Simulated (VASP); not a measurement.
## SbP: single point with PBE

Slab: SbP, a slab with vacuum.

```
P Sb
1.0
     4.12630    0.00000    0.00000
    -1.83239    3.42836    0.00000
     0.00000    0.00000   18.48323
P Sb
2 2
Direct
  0.85648 0.27195 0.14717
  0.56838 0.61655 0.29338
  0.36773 0.62141 0.04367
  0.11619 0.92521 0.22242
```

The cell was built by a generator and needn't be a form met in nature.

- Program: VASP 6.6.1
- Task: single point
- Functional: PBE
- Potentials or basis: VASP PAW PBE potentials, release 64 (P, Sb)
- Cutoff: 520 eV
- k mesh: 4 × 4 × 1
- Occupations: fermi-dirac, width 0.05 eV
- Spin: no spin polarisation
- Dipole correction: no
- Further INCAR settings: ALGO = Normal; EDIFF = 1e-06; NBANDS = 18

```
Largest force          : 3.119 eV/Å
Band gap on the k mesh : none (metal or under the smearing width)
```

Forces on the atoms (eV/Å):
```
P   -0.536  0.109 -3.071
P   -1.790 -0.689  1.073
Sb   0.266 -0.036  1.266
Sb   2.059  0.616  0.732
```

Levels at points of the mesh, in eV from the Fermi level:
```
           k point  band 7  band 8  band 9  band 10  band 11  band 12  band 13  band 14
(0.00, 0.00, 0.00)   -1.86   -1.28   -0.14     0.03     0.54     1.72     1.98     2.04
(0.50, 0.00, 0.00)   -3.45   -1.46   -1.11    -0.42     0.63     1.72     2.69     3.33
(0.00, 0.50, 0.00)   -3.11   -1.69   -1.49    -0.93    -0.26     1.49     2.26     3.38
(0.50, 0.50, 0.00)   -2.50   -2.20   -1.66    -1.01     0.13     0.61     1.88     3.47
```

Wall time 78 s on 1 thread of Intel(R) Xeon(R) Platinum 8375C CPU @ 2.90GHz (Ice Lake) (shared host), peak memory 0.34 GiB.

Caveat: the k mesh is coarse (spacing up to 0.46 Å⁻¹), so the values aren't converged. Spin-orbit coupling is left out, which matters for the levels of Sb.
